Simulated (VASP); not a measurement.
# W16CO in VASP: single point with PBE

Aim: the single point of W16CO with PBE.

Program: VASP 6.6.1. These are calculated values, not measurements. Logs are shortened: lines on timing, memory, paths and dates and some standing lists are left out, and cuts for length are marked.

### 1 The cell of the first run

The cell holds a slab with vacuum, 18 atoms: a = 6.320 Å, b = 5.473 Å, c = 17.703 Å, α = 90.00°, β = 90.00°, γ = 54.74°.

### 2 Single point, PBE

Input file INCAR:

```
ALGO     = Normal         # electronic algorithm
EDIFF    = 1E-6           # SCF threshold, eV
ENCUT    = 520            # plane-wave cutoff, eV
GGA      = PE             # functional
ISIF     = 2              # what is computed and relaxed
ISMEAR   = -1             # smearing method
LASPH    = True           # aspherical terms in the spheres
LCHARG   = True           # write CHGCAR
LELF     = True           # ELF
LREAL    = Auto         
LVHAR    = True         
LWAVE    = False          # write WAVECAR
NBANDS   = 132            # bands
NELM     = 60             # most SCF steps
PREC     = Accurate       # precision mode
SIGMA    = 0.1            # smearing width, eV
```

Input file KPOINTS:

```
k-points
0
Gamma
  2 2 1
```

Input file POSCAR:

```
W16CO
1.0
    6.3200000000      0.0000000000      0.0000000000
    3.1600000000      4.4689150000      0.0000000000
    0.0000000000      0.0000000000     17.7033720000
W C O
16 1 1
Direct
   -0.2500000000      0.5000000000      0.0564864000
    0.2500000000      0.5000000000      0.0564864000
   -0.2500000000      1.0000000000      0.0564864000
    0.2500000000      1.0000000000      0.0564864000
    0.0003128820      0.0002349395      0.1783353673
    0.4996028824      0.0002158205      0.1783385898
   -0.0000892322      0.5001988017      0.1789366743
    0.5000580886      0.4999082982      0.1779570730
   -0.2490063317      0.4996450344      0.3044155132
    0.2492577567      0.4995969672      0.3044123853
   -0.2535042470      1.0072849401      0.3056066514
    0.2538232241      0.9925615287      0.3058916058
   -0.0062218023      0.0048445348      0.4273481395
    0.5018683243      0.0048665748      0.4273307730
    0.0015809266      0.4964517700      0.4242446691
    0.4966480277      0.5063730458      0.4362920971
    0.4297462742      0.6397697250      0.5458914611
    0.3936446282      0.7119842475      0.6090922268
```

Potentials or basis: VASP PAW PBE potentials, release 64 (W_sv, C, O).

On the command line:

```sh
> cat potpaw_PBE.64/W_sv/POTCAR potpaw_PBE.64/C/POTCAR potpaw_PBE.64/O/POTCAR > POTCAR
> mpirun -np 1 vasp_std > vasp.out
```

OUTCAR:

```text
EDIFF = 1E-6
   ENCUT = 520
   GGA = PE
   ISIF = 2
   ISMEAR = -1
   LASPH = True
   LREAL = Auto
   NELM = 60
   PREC = Accurate

 ion  position               nearest neighbor table
   1  0.750  0.500  0.056-   8 2.67   7 2.68   3 2.74   3 2.74   4 2.74   4 2.74   5 3.11   6 3.11
                             2 3.16   2 3.16
   2  0.250  0.500  0.056-   8 2.67   7 2.68   4 2.74   3 2.74   4 2.74   3 2.74   6 3.11   5 3.11
                             1 3.16   1 3.16
   3  0.750  0.000  0.056-   6 2.68   5 2.68   1 2.74   1 2.74   2 2.74   2 2.74   8 3.10   7 3.11
                             4 3.16   4 3.16
   4  0.250  0.000  0.056-   5 2.67   6 2.67   2 2.74   1 2.74   2 2.74   1 2.74   8 3.10   7 3.11
                             3 3.16   3 3.16
   5  0.000  0.000  0.178-   4 2.67   3 2.68   7 2.73   8 2.74   8 2.74   7 2.74  11 2.75  12 2.76
                             1 3.11   2 3.11   6 3.16   9 3.16  10 3.16   6 3.16
   6  0.500  0.000  0.178-   4 2.67   3 2.68   7 2.74   8 2.74   8 2.74   7 2.74  11 2.75  12 2.75
                             2 3.11   1 3.11   5 3.16  10 3.16   9 3.16   5 3.16
   7  1.000  0.500  0.179-   2 2.68   1 2.68  10 2.72   9 2.72   5 2.73   6 2.74   6 2.74   5 2.74
                             3 3.11   4 3.11   8 3.16   8 3.16  11 3.19  12 3.19
   8  0.500  0.500  0.178-   1 2.67   2 2.67   5 2.74   6 2.74   6 2.74   5 2.74   9 2.74  10 2.74
                             3 3.10   4 3.10  11 3.15  12 3.16   7 3.16   7 3.16
   9  0.751  0.500  0.304-  15 2.64  11 2.71  12 2.71   7 2.72   8 2.74  12 2.76  11 2.76  16 2.82
                            13 3.10  14 3.14  10 3.15   5 3.16   6 3.16  10 3.17
  10  0.249  0.500  0.304-  15 2.64  11 2.71  12 2.72   7 2.72   8 2.74  12 2.76  11 2.76  16 2.82
                            14 3.10  13 3.14   9 3.15   6 3.16   5 3.16   9 3.17
  11  0.746  0.007  0.306-  14 2.66  13 2.66   9 2.71  10 2.71   5 2.75   6 2.75  10 2.76   9 2.76
                            15 3.10   8 3.15  12 3.16  12 3.16   7 3.19  16 3.21
  12  0.254  0.993  0.306-  13 2.68  14 2.68   9 2.71  10 2.72   6 2.75   5 2.76  10 2.76   9 2.76
                            15 3.08   8 3.16  11 3.16  11 3.16  16 3.17   7 3.19
  13  0.994  0.005  0.427-  11 2.66  12 2.68  15 2.72  16 2.73  16 2.75  15 2.75   9 3.10  14 3.11
                            10 3.14  14 3.21
  14  0.502  0.005  0.427-  11 2.66  12 2.68  15 2.72  16 2.73  15 2.75  16 2.75  10 3.10  13 3.11
                             9 3.14  13 3.21
  15  0.002  0.496  0.424-   9 2.64  10 2.64  13 2.72  14 2.72  14 2.75  13 2.75  12 3.08  11 3.10
                            16 3.17  16 3.17
  16  0.497  0.506  0.436-  17 2.03  14 2.73  13 2.73  13 2.75  14 2.75  10 2.82   9 2.82  15 3.17
                            15 3.17  12 3.17  11 3.21
  17  0.430  0.640  0.546-  18 1.16  16 2.03
  18  0.394  0.712  0.609-  17 1.16

  LATTYP: Found a base centered orthorhombic cell.
 ALAT       =     6.3200000000
 B/A-ratio  =     1.4142136076
 C/A-ratio  =     2.8011664557

  Lattice vectors:

 A1 = (   3.1600000000,  -4.4689150000,   0.0000000000)
 A2 = (   3.1600000000,   4.4689150000,   0.0000000000)
[... 155 lines left out ...]
   EFERMI_NEDOS =   21; number of points for ismear=-14 and -15
   IALGO  =     38    algorithm
   IMIX   =      4    mixing-type and parameters
     AMIX     =   0.40;   BMIX     =  1.00
     AMIX_MAG =   1.60;   BMIX_MAG =  1.00
  volume/ion in A,a.u.               =      27.78       187.46
  Fermi-wavevector in a.u.,A,eV,Ry     =   1.271028  2.401894 21.980372  1.615512
  Thomas-Fermi vector in A             =   2.403983
   LORBIT       =      0    0 simple, 1 ext, 2 COOP (PROOUT), +10 PAW based schemes
   GGA     = PE    functional components
   LHFCALC =     F    Hartree Fock is set to
   AEXX    =    0.0000 exact exchange contribution
   IVDW    =     0    specifies the selected vdW correction
   LEPSILON=     F    determine dielectric tensor
   LRPA    =     F    only Hartree local field effects (RPA)
 non-spin polarized calculation
  energy-cutoff  :      520.00
  volume of cell :      500.01
 maximum number of plane-waves:     13468
 NGX is ok and might be reduce to    48
   NGX = 23   NGY = 21   NGZ = 65

 number of electron     234.0000006 magnetization

 Free energy of the ion-electron system (eV)
  ---------------------------------------------------
  ext. energy  EPLUGINS =         0.00000000
  ---------------------------------------------------
  free energy    TOTEN  =      -212.43027492 eV

  energy without entropy =     -212.15313268  energy(sigma->0) =     -212.29170380

 E-fermi :   3.8331     XC(G=0):  -8.4261

 val. band max:        3.7396802105   @ k =   0.5000   0.5000   0.0000
 cond. band min:       3.9260887493   @ k =   0.0000   0.5000   0.0000
 fundamental gap:      0.1864085388
 Fermi energy:         3.8331152761

 k-point     1 :       0.0000    0.0000    0.0000
  band No.  band energies     occupation
      1     -70.3677      2.00000
      2     -70.2820      2.00000
      3     -70.2704      2.00000
      4     -70.2687      2.00000
      5     -70.2314      2.00000
      6     -70.2074      2.00000
[... 517 lines left out ...]
    128       4.5728      0.00123
    129       4.5869      0.00106
 [bands above 129 left out]

------------------------ aborting loop because EDIFF is reached ----------------------------------------

  FORCE on cell =-STRESS in cart. coord.  units (eV):
  Direction    XX          YY          ZZ          XY          YZ          ZX
  --------------------------------------------------------------------------------------
  -------------------------------------------------------------------------------------
  Total      -11.3938724     15.3742693      1.3349641     -0.0027690      0.1778980     -0.0013822
  in kB      -36.5095740     49.2640257      4.2776477     -0.0088727      0.5700416     -0.0044289
  external PRESSURE =       5.6773664 kB  Pullay stress =       0.0000000 kB

 VOLUME and BASIS-vectors are now :
 -----------------------------------------------------------------------------
  energy-cutoff  :      520.00
  volume of cell :      500.01
      direct lattice vectors                 reciprocal lattice vectors
     6.320000000  0.000000000  0.000000000     0.158227848 -0.111883981  0.000000000
     3.160000000  4.468915000  0.000000000     0.000000000  0.223767962  0.000000000
     0.000000000  0.000000000 17.703372000     0.000000000  0.000000000  0.056486414

 POSITION                                       TOTAL-FORCE (eV/Angst)
 -----------------------------------------------------------------------------------
      6.32000      2.23446      1.00000        -0.097635      0.026875     -0.098742
      3.16000      2.23446      1.00000         0.093007      0.026216     -0.097787
      4.74000      0.00000      1.00000         0.002808     -0.074967      0.015979
      1.58000      0.00000      1.00000         0.003523      0.020408      0.031545
      0.00272      0.00105      3.15714        -0.004173     -0.005541      0.013608
      3.15817      0.00096      3.15719         0.003004     -0.004122      0.012377
[... 10 lines left out ...]
      4.73767      2.85908      9.66412        -0.000822     -0.190249     -0.680786
      4.73770      3.18180     10.78299        -0.000087      0.189017      0.670600
 -----------------------------------------------------------------------------------
    total drift:                               -0.001229      0.002961     -0.001380

  FREE ENERGIE OF THE ION-ELECTRON SYSTEM (eV)
  ---------------------------------------------------
  free  energy   TOTEN  =      -212.4302749177 eV

  energy  without entropy=     -212.1531326766  energy(sigma->0) =     -212.29170380
```

OSZICAR:

```text
N       E                     dE             d eps       ncg     rms          rms(c)
DAV:   1     0.336224851152E+04    0.33622E+04   -0.14382E+05  1176   0.186E+03
DAV:   2     0.435447389789E+01   -0.33579E+04   -0.32994E+04  1140   0.604E+02
DAV:   3    -0.212342553210E+03   -0.21670E+03   -0.20854E+03  1296   0.144E+02
DAV:   4    -0.224481294105E+03   -0.12139E+02   -0.11867E+02  1320   0.292E+01
[... 18 lines left out ...]
DAV:  23    -0.212430248742E+03   -0.23117E-04   -0.59324E-06   960   0.107E-02    0.344E-03
DAV:  24    -0.212430267404E+03   -0.18661E-04   -0.29858E-06   808   0.618E-03    0.190E-03
DAV:  25    -0.212430273234E+03   -0.58302E-05   -0.12951E-06   792   0.279E-03    0.935E-04
DAV:  26    -0.212430274292E+03   -0.10579E-05   -0.24164E-07   688   0.175E-03    0.630E-04
DAV:  27    -0.212430274918E+03   -0.62602E-06   -0.18880E-07   688   0.118E-03
   1 F= -.21243027E+03 E0= -.21229170E+03  d E =-.277142E+00
```

stdout:

```text
POSCAR found type information on POSCAR W C O
 POSCAR found :  3 types and      18 ions
 scaLAPACK will be used
 LDA part: xc-table for (Slater+PW92), standard interpolation
 POSCAR, INCAR and KPOINTS ok, starting setup
 FFT: planning ... GRIDC
 FFT: planning ... GRID_SOFT
 FFT: planning ... GRID
 WAVECAR not read
 entering main loop
```

Wall time 32 min (1 thread of Intel Xeon 8259CL, shared host); peak memory 0.69 GiB.

Results:

| Property | Result |
| --- | --- |
| Free energy | -212.4303 eV |
| Largest force | 0.707 eV/Å |
| Band gap on the k mesh | zero (bands 117 and 118 overlap by 1.28 eV) |

Forces in eV/Å, atoms in the order of the input:
```
W   -0.098  0.027 -0.099
W    0.093  0.026 -0.098
W    0.003 -0.075  0.016
W    0.004  0.020  0.032
W   -0.004 -0.006  0.014
W    0.003 -0.004  0.012
W   -0.001  0.000  0.001
W    0.000  0.015 -0.002
W   -0.002  0.003 -0.001
W    0.004  0.006 -0.001
W   -0.001 -0.006 -0.013
W    0.000 -0.002 -0.012
W    0.016 -0.020  0.042
W   -0.017 -0.020  0.044
W    0.002  0.028  0.037
W   -0.001  0.010  0.038
C   -0.001 -0.190 -0.681
O    0.000  0.189  0.671
```

Levels at points of the mesh, in eV from the Fermi level:
| k point | band 116 | band 117 | band 118 | band 119 | band 120 | band 121 |
| --- | --- | --- | --- | --- | --- | --- |
| (0.00, 0.00, 0.00) | 0.60 | 0.62 | 0.64 | 0.92 | 1.05 | 1.24 |
| (0.50, 0.00, 0.00) | -0.85 | -0.80 | -0.09 | 0.15 | 0.47 | 0.66 |
| (0.50, 0.50, 0.00) | -0.85 | -0.80 | -0.09 | 0.15 | 0.47 | 0.66 |
| (0.00, 0.50, 0.00) | -0.84 | -0.75 | -0.67 | -0.63 | -0.27 | -0.16 |

Caveat: the k points lie up to 0.61 Å⁻¹ apart, too coarse for converged energies and pressures of a metal; there is no dipole correction, which matters where the two faces differ; spin-orbit coupling is left out, which moves the levels of the heavy elements.

The gap in the log of VASP goes by the Fermi energy; the results here count the filled bands.